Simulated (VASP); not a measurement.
```
CELL_PARAMETERS angstrom
      0.00000     2.30520     2.30520
      2.30520     0.00000     2.30520
      2.30520     2.30520     0.00000
ATOMIC_POSITIONS crystal
  Ga 0.00000 0.00000 0.00000
  N  0.25000 0.25000 0.25000
```

The base run (VASP): PBE GGA, plane waves, VASP's PBE PAW potentials (set 64). Settings: 520 eV cut-off, 9×9×9 Γ-centred mesh, Gaussian smearing of 0.050 eV, potentials Ga_d N.

The base run took about 5 core-seconds. Costs are core time on shared hosts, one run each; read them as rough ratios.

Pressures at a finite cut-off hold a Pulay part. With the base run's potentials it is small: the pressure is -6.23 GPa at both 520 and 800 eV. The harder N_h potential needs a higher cut-off and was run at 800 eV only, so its lower pressure may be partly or wholly a Pulay part and not a true difference between the potentials.

```
setting                                    cost over the base run  electronic steps  bands  pressure (GPa)
-----------------------------------------  ----------------------  ----------------  -----  --------------
POTCAR Ga N (PBE.64 set)                     within a factor of 2                12      8           -2.61
base run                                                reference                13     13           -6.23
POTCAR Ga_d N_s (PBE.64 set)                 within a factor of 2                13     13           -6.12
ENCUT = 800, POTCAR Ga_d N_h (PBE.64 set)           about 2 times                13     13           -7.32
ENCUT = 800                                         about 2 times                13     13           -6.23
ENCUT = 800, POTCAR Ga_h N (PBE.64 set)             about 2 times                13     13           -6.17
```

Left out are runs that failed, have no time on record or changed the cell.

The compound is GaN in the zinc blende structure, a metastable form; wurtzite is the usual one. The cell was not relaxed at this level.
